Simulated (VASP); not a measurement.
ZnTe (zinc blende): the PBEsol highest Γ mode (no LO-TO splitting) against the volume, with the cell scaled uniformly; PBEsol's own equilibrium is at 27.884 Å³/atom. VASP (PAW), 400 eV cut-off, 9×9×9 Γ-centred mesh, Gaussian smearing of 0.010 eV, potentials Zn Te.  Unless said otherwise, spin-orbit coupling is left out, though it shifts the bands of the heavy elements here. These are the first row's settings; the mesh is finer where the gap is small. Fit ln ω as a straight line in ln V.

```json
[
 {"V (Å³/atom)": "24.538", "ln(ω/cm⁻¹)": "5.4119"},
 {"V (Å³/atom)": "25.375", "ln(ω/cm⁻¹)": "5.3576"},
 {"V (Å³/atom)": "26.211", "ln(ω/cm⁻¹)": "5.3070"},
 {"V (Å³/atom)": "27.048", "ln(ω/cm⁻¹)": "5.2595"},
 {"V (Å³/atom)": "27.884", "ln(ω/cm⁻¹)": "5.2104"},
 {"V (Å³/atom)": "28.721", "ln(ω/cm⁻¹)": "5.1564"}
]
```

Question: Fit the rows as the text says and predict the value at 29.557.

Answer: The slope is -1.60, a mode Grüneisen parameter of 1.60. The line misses the rows by up to 0.0039 and gives 5.1143 at 29.557. The run gave 5.1068, -0.0075 from the line.

Left out are failed runs and those whose mesh is unfit for this quantity.

The compound is ZnTe in the zinc blende structure.
